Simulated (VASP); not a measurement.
VASP input:

File KPOINTS:
```
Automatic mesh
0
Gamma
10 10 10
0 0 0
```

### INCAR
```
! general
SYSTEM   =  Ge
PREC     =  Accurate
ENCUT    =  480   ! plane-wave cut-off (eV)
LREAL    =  .False.
LASPH    =  .True.   ! aspherical one-centre terms

! electronic loop
EDIFF    =  1E-7   ! SCF stop (eV)
NELM     =  100
ALGO     =  Normal
LMAXMIX  =  4

! smearing
ISMEAR   =  1   ! Methfessel-Paxton
SIGMA    =  0.1   ! width (eV)

! functional
GGA      =  PE

! ions
ISIF     =  2   ! forces and stress, cell fixed

! output
LWAVE    =  .False.
LCHARG   =  .False.
```

### POSCAR
```
Ge
1
    0.0000000000     2.8743122363     2.8743122363
    2.8743122363     0.0000000000     2.8743122363
    2.8743122363     2.8743122363     0.0000000000
Ge
2
Direct
 -0.0086977329   0.0086977329  -0.0086977329
  0.2500000000   0.2500000000   0.2500000000
```

POTCAR, in this order: Ge_d (PBE.64 set). Program: vasp_std.

Task: Write an equivalent input for the unnamed code.

Result: One equivalent input (not run):
Unnamed-code input:
```yaml
crystal:
  lattice:
    - [0.0000000, 2.8743122, 2.8743122]
    - [2.8743122, 0.0000000, 2.8743122]
    - [2.8743122, 2.8743122, 0.0000000]
  atoms:
    - { symbol: Ge, position: [-0.0086977, 0.0086977, -0.0086977] }
    - { symbol: Ge, position: [0.2500000, 0.2500000, 0.2500000] }
kpoints:
  mp_grid: { grid: [10, 10, 10] }
hamiltonian:
  xc: pbe
  pseudopotentials: { kind: paw }
scf:
  occupations: { method: methfessel_paxton, width: 0.1 }
  max_iter: 100
output: { forces: true, stress: true, eigenvalues: true }
```
What does not carry over: each code has its own PAW files, so the cut-off isn't converted (ENCUT is set for VASP's; basis.ecutwfc is left out, and the unnamed code then takes the one that its files recommend); the unnamed code stops its SCF on the density residual and VASP on the energy change (EDIFF).

The compound is Ge in the diamond structure. This cell was strained or had an atom moved on purpose.
